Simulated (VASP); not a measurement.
SnSe (space group Fm-3m): computed properties

All values below come from r2SCAN meta-GGA, VASP's PBE PAW potentials (set 64) (plane waves; VASP 6.6.1).

```json
{
  "space_group": "Fm-3m (225)",
  "cell": "a = b = c = 6.0144 Å, α = β = γ = 90.00°",
  "volume_per_atom": "27.20 Å³/atom",
  "density": "6.04 g/cm³"
}
```

```
SnSe
1.0
    0.00000     3.00721     3.00721
    3.00721     0.00000     3.00721
    3.00721     3.00721     0.00000
Sn Se
1 1
Cartesian
  3.00721   3.00721   6.01441
  3.00721   3.00721   3.00721
```

Unless said otherwise, spin-orbit coupling is left out, though it shifts the bands of the heavy elements here.

The structure comes from a computed database's SnSe entry (Fm-3m); how it stands against other phases isn't given here. It was relaxed first. Symmetry was kept, so distortions that lower it aren't found.
